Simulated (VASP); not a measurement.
**BeTe in VASP 6.6.1, single-point calculation**

INCAR

```
LCHARG = .FALSE.
EDIFF = 1E-7
ENCUT = 520
NSW = 0
LREAL = .FALSE.
ISIF = 2
PREC = Accurate
LWAVE = .FALSE.
NELM = 73
IMIX = 1
ALGO = Normal
BMIX = 0.0001
METAGGA = R2SCAN
NBANDS = 11
ISMEAR = 0
AMIX = 3
IBRION = -1
SIGMA = 0.01
LASPH = .TRUE.
```

KPOINTS

```
KPOINTS created by Atomic Simulation Environment
0
Gamma
8 8 8
0 0 0
```

POSCAR

```
Be Te
 1.0000000000000000
     0.0000000000000000    2.7437649167000000    2.7437649167000000
     2.7437649167000000    0.0000000000000000    2.7437649167000000
     2.7437649167000000    2.7437649167000000    0.0000000000000000
 Be  Te
   1   1
Cartesian
  0.0000000000000000  0.0000000000000000  0.0000000000000000
  1.3718824583499998  1.3718824583499998  1.3718824583499998
```

The recommended PBE PAW datasets give the neutral cell 8 valence electrons.

Command

```
mpirun -np 1 vasp_std
```

OSZICAR

```
N       E                     dE             d eps       ncg     rms          rms(c)
DAV:   1    -0.411475737743E+01   -0.41148E+01   -0.34580E+03   638   0.602E+02
DAV:   2    -0.306557419641E+02   -0.26541E+02   -0.25719E+02   816   0.956E+01
DAV:   3    -0.317257915406E+02   -0.10700E+01   -0.10684E+01   856   0.206E+01
DAV:   4    -0.317338384457E+02   -0.80469E-02   -0.80462E-02   791   0.207E+00
DAV:   5    -0.317339644062E+02   -0.12596E-03   -0.12596E-03   802   0.250E-01    0.527E+00
DAV:   6    -0.314981327252E+02    0.23583E+00   -0.57621E+00   716   0.105E+01    0.110E+01
DAV:   7    -0.378900082470E+02   -0.63919E+01   -0.46555E+01   732   0.267E+01    0.245E+01
DAV:   8    -0.257757278397E+03   -0.21987E+03   -0.10235E+03   790   0.178E+02    0.559E+01
DAV:   9    -0.240389350313E+04   -0.21461E+04   -0.10670E+04  1039   0.265E+02    0.148E+02
DAV:  10    -0.160038053974E+05   -0.13600E+05   -0.46092E+04  1041   0.174E+03    0.317E+02
DAV:  11    -0.782024806797E+05   -0.62199E+05   -0.11593E+05  1276   0.110E+03    0.818E+02
```

Standard output (part)

```
POSCAR found type information on POSCAR BeTe
 POSCAR found :  2 types and       2 ions
 LDA part: xc-table for (None), standard interpolation
 POSCAR, INCAR and KPOINTS ok, starting setup
 WAVECAR not read
 entering main loop
|     EEEEEEE  RRRRRR   RRRRRR   OOOOOOO  RRRRRR      ###     ###     ###     |
|     E        R     R  R     R  O     O  R     R     ###     ###     ###     |
|     E        R     R  R     R  O     O  R     R     ###     ###     ###     |
|     EEEEE    RRRRRR   RRRRRR   O     O  RRRRRR       #       #       #      |
|     E        R    R   R    R   O     O  R    R      ###     ###     ###     |
|     EEEEEEE  R     R  R     R  OOOOOOO  R     R     ###     ###     ###     |
|     ERROR FEXCP: supplied Exchange-correletion table                        |
|      is too small, maximal index : 4214                                     |
|       ---->  I REFUSE TO CONTINUE WITH THIS SICK JOB ... BYE!!! <----       |
```

VASP stopped with an error.

The fault: mixing far too strong.

The run took about 30 s on one core of a shared host (Intel Xeon Platinum 8488C) and held 0.17 GiB at most.
